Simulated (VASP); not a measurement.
Here is the system:

```yaml
crystal:
  lattice:
    - [3.88117, 0.00000, 0.00000]
    - [0.00000, 3.88117, 0.00000]
    - [0.00000, 0.00000, 4.15985]
  atoms:
    - { symbol: Pb, position: [0.00000, 0.00000, 0.00038] }
    - { symbol: Ti, position: [0.50000, 0.50000, 0.53763] }
    - { symbol: O, position: [0.50000, 0.50000, 0.11010] }
    - { symbol: O, position: [0.50000, 0.00000, 0.61654] }
    - { symbol: O, position: [0.00000, 0.50000, 0.61654] }
```

These are PBEsol GGA, VASP's PBE PAW potentials (set 64) (plane waves; VASP) values and carry that method's errors. Run with 520 eV cut-off, 10×10×10 Γ-centred mesh, Gaussian smearing of 0.010 eV, potentials Pb_d Ti_sv O.

Unless said otherwise, spin-orbit coupling is left out, though it shifts the bands of the heavy elements here.

Task: Predict the energy per atom (σ→0), band gap (on the k-mesh) with the smallest direct gap where there is one.

Result: 
The band gap (on the k-mesh) is 1.64 eV, the smallest direct gap (on the k-mesh) is 2.12 eV and the energy per atom (σ→0) is -7.965 eV/atom.

Total energies compare only between runs with the same potentials, cut-off and functional.

The structure comes from a measured TiPbO3 entry (P4mm) of the Crystallography Open Database, whose conditions weren't checked. It was relaxed first.
